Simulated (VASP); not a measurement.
VASP runs on TePb (space group Fm-3m) share one base input (PBE GGA, plane waves, VASP's PBE PAW potentials (set 64)) and change the settings named in each case.

### KPOINTS
```
Automatic mesh
0
Gamma
9 9 9
0 0 0
```

### INCAR
```
! general
SYSTEM  = TePb
PREC    = Accurate
ENCUT   = 300   ! plane-wave cut-off (eV)
LREAL   = .False.
LASPH   = .True.   ! aspherical one-centre terms

! electronic loop
EDIFF   = 1E-6
NELM    = 100   ! most electronic steps
ALGO    = Normal   ! blocked Davidson
LMAXMIX = 4

! smearing
ISMEAR  = 0
SIGMA   = 0.01

! functional
GGA     = PE   ! PBE

! ions
ISIF    = 2   ! forces and stress, cell fixed

! output
LWAVE   = .False.
LCHARG  = .False.
```

File POSCAR:
```
TePb
1
    0.0000000000     3.2960810000     3.2960810000
    3.2960810000     0.0000000000     3.2960810000
    3.2960810000     3.2960810000     0.0000000000
Te Pb
1 1
Direct
  0.0000000000   0.0000000000   0.0000000000
  0.5000000000   0.5000000000   0.5000000000
```

POTCAR, in this order: Te Pb_d (PBE.64 set). Program: vasp_std.

Question: The input is changed, and against the base run the pressure drops by 0.02 GPa; the band gap decreases by 0.68 eV. What was changed between the two runs?
(A) KPOINTS 2×2×2 Γ-centred mesh
(B) GGA_COMPAT = .FALSE., LNONCOLLINEAR = .TRUE., LSORBIT = .TRUE., MAGMOM = 0.0 0.0 0.0 0.0 0.0 0.0, program vasp_ncl
(C) GGA = PS

Answer: B, GGA_COMPAT = .FALSE., LNONCOLLINEAR = .TRUE., LSORBIT = .TRUE., MAGMOM = 0.0 0.0 0.0 0.0 0.0 0.0, program vasp_ncl

At this cut-off the stress carries a Pulay error, which pulls relaxed volumes low. Unless said otherwise, spin-orbit coupling is left out, though it shifts the bands of the heavy elements here.

The structure comes from a computed database's TePb entry; how it stands against other phases isn't given here. The cell was not relaxed at this level, and it may have been scaled.
